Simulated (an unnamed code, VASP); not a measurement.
# TiCdSe3 in two plane-wave programs, part 2 of 2

Aim: how closely do two programs agree when they are given the same cell, functional and k mesh? The cell is generated by rule, not measured, and may not be a known phase. The cell is taken from a series of runs on this material, whose earlier steps may have relaxed, scaled, displaced or heated it; both programs get it as it stands.

VASP 6.6.1 and the unnamed code.

So far: The structure; the unnamed code: zone-centre phonons, PBE; VASP: zone-centre phonons, PBE.

## Step 3: VASP: zone-centre phonons, PBE (continued)

Level of this step: PBE, no spin polarisation; plane waves and PAW (Cd, Ti_sv, Se); invented cell (VASP).

Numbers of over 12 decimals in the logs are rounded to 6 here.

OUTCAR, selected parts (step 3):

```text
ion  position               nearest neighbor table
   1  0.000  0.000  0.000-
   2  0.500  0.500  0.500-   3 2.49   4 2.49   5 2.49   3 2.49   4 2.49   5 2.49
   3  0.500  0.500  0.000-   2 2.49   2 2.49
   4  0.500  0.000  0.500-   2 2.49   2 2.49
   5  0.000  0.500  0.500-   2 2.49   2 2.49

  LATTYP: Found a simple cubic cell.
 ALAT       =     4.9773704866

 Subroutine GETGRP returns: Found 48 space group operations
 (whereof 48 operations were pure point group operations)

The static configuration has the point symmetry O_h .

 Found     35 irreducible k-points:

   k-points           NKPTS =     35   k-points in BZ     NKDIM =     35   number of bands    NBANDS=     27

   dimension x,y,z NGX =    36 NGY =   36 NGZ =   36
   dimension x,y,z NGXF=    72 NGYF=   72 NGZF=   72

   ENCUT  =  500.0 eV  36.75 Ry    6.06 a.u.   9.07  9.07  9.07*2*pi/ulx,y,z

   NELECT =      42.0000    total number of electrons

 k-points in reciprocal lattice and weights: Automatic mesh
   0.00000000  0.00000000  0.00000000       0.002
   0.12500000  0.00000000  0.00000000       0.012
   0.25000000  0.00000000  0.00000000       0.012
   0.37500000  0.00000000  0.00000000       0.012
   0.50000000  0.00000000  0.00000000       0.006
   0.12500000  0.12500000  0.00000000       0.023
   0.25000000  0.12500000  0.00000000       0.047
   0.37500000  0.12500000  0.00000000       0.047
   0.50000000  0.12500000  0.00000000       0.023
[...]
0.50000000  0.50000000  0.37500000       0.012
   0.50000000  0.50000000  0.50000000       0.002

 average (electrostatic) potential at core
       1 -38.3259       2 -78.5363       3 -54.9651       4 -54.9651       5 -54.9651

  Total        0.0630177      0.0630177      0.0630177     -0.0000000     -0.0000000      0.0000000
  in kB        0.8187919      0.8187919      0.8187919     -0.0000000     -0.0000000      0.0000000
  external PRESSURE =       0.8187919 kB  Pullay stress =       0.0000000 kB

  energy-cutoff  :      500.00
  volume of cell :      123.31
      direct lattice vectors                 reciprocal lattice vectors
     4.977370487  0.000000000  0.000000000     0.200909296  0.000000000  0.000000000
[...]
POSITION                                       TOTAL-FORCE (eV/Angst)
 -----------------------------------------------------------------------------------
      0.00000      0.00000      0.00000         0.000000      0.000000      0.000000
      2.48869      2.48869      2.48869         0.000000      0.000000      0.000000
      2.48869      2.48869      0.00000         0.000000      0.000000      0.000000
      2.48869      0.00000      2.48869         0.000000      0.000000      0.000000
      0.00000      2.48869      2.48869         0.000000      0.000000      0.000000
 -----------------------------------------------------------------------------------
    total drift:                                0.000000      0.000000      0.000000

 Eigenvectors and eigenvalues of the dynamical matrix
 ----------------------------------------------------

   1 f  =    6.068604 THz    38.130163 2PiTHz  202.426836 cm-1    25.097718 meV
             X         Y         Z           dx          dy          dz
      0.000000  0.000000  0.000000    -0.014032   -0.021048   -0.000000
      2.488685  2.488685  2.488685     0.208785    0.313165   -0.000000
      2.488685  2.488685  0.000000     0.158264    0.237387    0.000000
      2.488685  0.000000  2.488685     0.158264   -0.693592    0.000000
      0.000000  2.488685  2.488685    -0.462414    0.237387   -0.000000

   2 f  =    6.068604 THz    38.130163 2PiTHz  202.426836 cm-1    25.097718 meV
             X         Y         Z           dx          dy          dz
      0.000000  0.000000  0.000000    -0.021048    0.014032    0.000000
      2.488685  2.488685  2.488685     0.313165   -0.208785   -0.000000
      2.488685  2.488685  0.000000     0.237387   -0.158264   -0.000000
      2.488685  0.000000  2.488685     0.237387    0.462414    0.000000
      0.000000  2.488685  2.488685    -0.693592   -0.158264    0.000000

   3 f  =    6.068604 THz    38.130163 2PiTHz  202.426836 cm-1    25.097718 meV
             X         Y         Z           dx          dy          dz
      0.000000  0.000000  0.000000     0.000000    0.000000    0.025297
      2.488685  2.488685  2.488685    -0.000000   -0.000000   -0.376382
      2.488685  2.488685  0.000000    -0.000000   -0.000000    0.833605
      2.488685  0.000000  2.488685    -0.000000    0.000000   -0.285307
      0.000000  2.488685  2.488685     0.000000   -0.000000   -0.285307

   4 f  =    0.057946 THz     0.364085 2PiTHz    1.932870 cm-1     0.239645 meV
             X         Y         Z           dx          dy          dz
      0.000000  0.000000  0.000000    -0.066874    0.140953    0.472797
      2.488685  2.488685  2.488685    -0.049034    0.103350    0.346665
      2.488685  2.488685  0.000000    -0.060683    0.127904    0.435850
      2.488685  0.000000  2.488685    -0.060683    0.129939    0.429026
      0.000000  2.488685  2.488685    -0.061648    0.127904    0.429026

   5 f  =    0.057946 THz     0.364085 2PiTHz    1.932870 cm-1     0.239645 meV
             X         Y         Z           dx          dy          dz
      0.000000  0.000000  0.000000    -0.282364    0.380316   -0.153321
      2.488685  2.488685  2.488685    -0.207035    0.278856   -0.112418
      2.488685  2.488685  0.000000    -0.256223    0.345107   -0.141340
      2.488685  0.000000  2.488685    -0.256223    0.350596   -0.139127
      0.000000  2.488685  2.488685    -0.260299    0.345107   -0.139127

   6 f  =    0.057946 THz     0.364085 2PiTHz    1.932870 cm-1     0.239645 meV
             X         Y         Z           dx          dy          dz
      0.000000  0.000000  0.000000     0.404568    0.288736   -0.028856
      2.488685  2.488685  2.488685     0.296638    0.211708   -0.021158
      2.488685  2.488685  0.000000     0.367114    0.262006   -0.026601
      2.488685  0.000000  2.488685     0.367114    0.266173   -0.026185
      0.000000  2.488685  2.488685     0.372953    0.262006   -0.026185

   7 f/i=    1.353399 THz     8.503655 2PiTHz   45.144520 cm-1     5.597205 meV
             X         Y         Z           dx          dy          dz
      0.000000  0.000000  0.000000     0.020823    0.194190    0.829267
      2.488685  2.488685  2.488685    -0.008512   -0.079378   -0.338975
      2.488685  2.488685  0.000000    -0.004275   -0.039870   -0.294761
      2.488685  0.000000  2.488685    -0.004275   -0.069024   -0.170260
      0.000000  2.488685  2.488685    -0.007402   -0.039870   -0.170260

   8 f/i=    1.353399 THz     8.503655 2PiTHz   45.144520 cm-1     5.597205 meV
             X         Y         Z           dx          dy          dz
      0.000000  0.000000  0.000000    -0.078188   -0.825576    0.195289
      2.488685  2.488685  2.488685     0.031960    0.337466   -0.079827
      2.488685  2.488685  0.000000     0.016053    0.169502   -0.069415
      2.488685  0.000000  2.488685     0.016053    0.293449   -0.040096
      0.000000  2.488685  2.488685     0.027792    0.169502   -0.040096

   9 f/i=    1.353399 THz     8.503655 2PiTHz   45.144520 cm-1     5.597205 meV
             X         Y         Z           dx          dy          dz
      0.000000  0.000000  0.000000     0.848104   -0.080879   -0.002357
      2.488685  2.488685  2.488685    -0.346675    0.033060    0.000963
      2.488685  2.488685  0.000000    -0.174128    0.016606    0.000838
      2.488685  0.000000  2.488685    -0.174128    0.028748    0.000484
      0.000000  2.488685  2.488685    -0.301457    0.016606    0.000484

  10 f/i=    2.287321 THz    14.371660 2PiTHz   76.296809 cm-1     9.459594 meV
             X         Y         Z           dx          dy          dz
      0.000000  0.000000  0.000000    -0.000000    0.000000   -0.000000
      2.488685  2.488685  2.488685    -0.000000   -0.000000    0.000000
      2.488685  2.488685  0.000000    -0.003106   -0.063214    0.000000
      2.488685  0.000000  2.488685     0.003106   -0.000000    0.704269
      0.000000  2.488685  2.488685     0.000000    0.063214   -0.704269

  11 f/i=    2.287321 THz    14.371660 2PiTHz   76.296809 cm-1     9.459594 meV
             X         Y         Z           dx          dy          dz
      0.000000  0.000000  0.000000     0.000000    0.000000   -0.000000
      2.488685  2.488685  2.488685    -0.000000   -0.000000   -0.000000
      2.488685  2.488685  0.000000    -0.693355   -0.137916    0.000000
      2.488685  0.000000  2.488685     0.693355   -0.000000   -0.015437
      0.000000  2.488685  2.488685    -0.000000    0.137916    0.015437

  12 f/i=    2.287321 THz    14.371660 2PiTHz   76.296809 cm-1     9.459594 meV
             X         Y         Z           dx          dy          dz
      0.000000  0.000000  0.000000     0.000000    0.000000    0.000000
      2.488685  2.488685  2.488685     0.000000   -0.000000    0.000000
      2.488685  2.488685  0.000000    -0.138743    0.690640   -0.000000
      2.488685  0.000000  2.488685     0.138743   -0.000000    0.061379
      0.000000  2.488685  2.488685    -0.000000   -0.690640   -0.061379

  13 f/i=    3.723969 THz    23.398387 2PiTHz  124.218234 cm-1    15.401091 meV
             X         Y         Z           dx          dy          dz
      0.000000  0.000000  0.000000     0.001616   -0.011087    0.159785
      2.488685  2.488685  2.488685     0.007838   -0.053785    0.775141
      2.488685  2.488685  0.000000    -0.004325    0.029683    0.052313
      2.488685  0.000000  2.488685    -0.004325   -0.003630   -0.427783
      0.000000  2.488685  2.488685     0.000529    0.029683   -0.427783

  14 f/i=    3.723969 THz    23.398387 2PiTHz  124.218234 cm-1    15.401091 meV
             X         Y         Z           dx          dy          dz
      0.000000  0.000000  0.000000    -0.158870   -0.020421    0.000189
      2.488685  2.488685  2.488685    -0.770703   -0.099065    0.000919
      2.488685  2.488685  0.000000     0.425334    0.054672    0.000062
      2.488685  0.000000  2.488685     0.425334   -0.006686   -0.000507
      0.000000  2.488685  2.488685    -0.052013    0.054672   -0.000507

  15 f/i=    3.723969 THz    23.398387 2PiTHz  124.218234 cm-1    15.401091 meV
             X         Y         Z           dx          dy          dz
      0.000000  0.000000  0.000000     0.020358   -0.158483   -0.011202
      2.488685  2.488685  2.488685     0.098759   -0.768824   -0.054345
      2.488685  2.488685  0.000000    -0.054503    0.424297   -0.003668
      2.488685  0.000000  2.488685    -0.054503   -0.051886    0.029992
      0.000000  2.488685  2.488685     0.006665    0.424297    0.029992

 ELASTIC MODULI CONTR FROM IONIC RELAXATION (kBar)
 Direction    XX          YY          ZZ          XY          YZ          ZX
 --------------------------------------------------------------------------------
 XX           0.0000      0.0000      0.0000      0.0000      0.0000      0.0000
 YY           0.0000      0.0000      0.0000      0.0000      0.0000      0.0000
 ZZ           0.0000      0.0000      0.0000      0.0000      0.0000      0.0000
 XY           0.0000      0.0000      0.0000      0.0000      0.0000      0.0000
 YZ           0.0000      0.0000      0.0000      0.0000      0.0000      0.0000
 ZX           0.0000      0.0000      0.0000      0.0000      0.0000      0.0000
 --------------------------------------------------------------------------------
```

## Step 4: Side by side

Known differences besides the potentials themselves: the data sets hold 80 valence electrons in the unnamed code (on its default PAW (the set named soft_2) files) and 42 in VASP; the cutoff is 420 eV in the unnamed code and 500 eV in VASP. Total energies have different zeros and are not compared.

Compared:

```csv
quantity,unnamed code,VASP,difference
"optical mode 1 to 3 (imaginary, printed as negative) (cm⁻¹)",-125.8,-124.2,-1.6
"optical mode 4 to 6 (imaginary, printed as negative) (cm⁻¹)",-76.7,-76.3,-0.4
"optical mode 7 to 9 (imaginary, printed as negative) (cm⁻¹)",-44.5,-45.1,+0.7
optical mode 10 to 12 (cm⁻¹),201.1,202.4,-0.65 %
```

Modes are paired by rising frequency, not by their patterns, so a pair may set unlike modes beside each other; they are those without the splitting of longitudinal modes.

## Step 5: Outcome

| Quantity | Value |
| --- | --- |
| r.m.s. difference of the optical zone-centre modes, each program's sorted by frequency (zone-centre phonons, PBE) | 1.1 cm⁻¹ |
| difference in optical mode 10 to 12 (zone-centre phonons, PBE) | -0.7 % |

The r.m.s. difference of the optical zone-centre modes, each program's sorted by frequency is 1.1 cm⁻¹ (zone-centre phonons, PBE). The data sets hold unlike numbers of valence electrons (80 in the unnamed code and 42 in VASP), so part of the differences may come from the potentials. Among the rows given in per cent, the largest difference of the zone-centre phonons, PBE pair is in optical mode 10 to 12, -0.7 %. Such differences can come from data sets, numerical settings and the points named under the comparisons, not from the functional's error against experiment.

Measured cost of the runs behind these results (DFPT phonons, PBE, TiCdSe3, 5 atoms, k-mesh 8×8×8), on shared hosts:

| program | cutoff | hardware | wall time |
| --- | --- | --- | --- |
| VASP | 500 eV | 2 MPI ranks of Intel Xeon Platinum 8481C at 2.70GHz (Sapphire Rapids) | not given |
| unnamed code | 420 eV | 8 threads of Arm Neoverse V2 | 45 s |

[Lines on the potential files, build, host, timing and source positions are cut from VASP's logs without a mark.]

[Logs are printed without paths, hosts, clocks, repeated set-up lines and the standing remarks that a program may print on its own settings, such as how far it seeks lower states.]

[Hosts, paths, dates, database ids (printed as entryN), source tags and the programs' standing remarks are cut or masked in the printed files.]

[VASP runs that did not converge can be left out without a line of their own.]
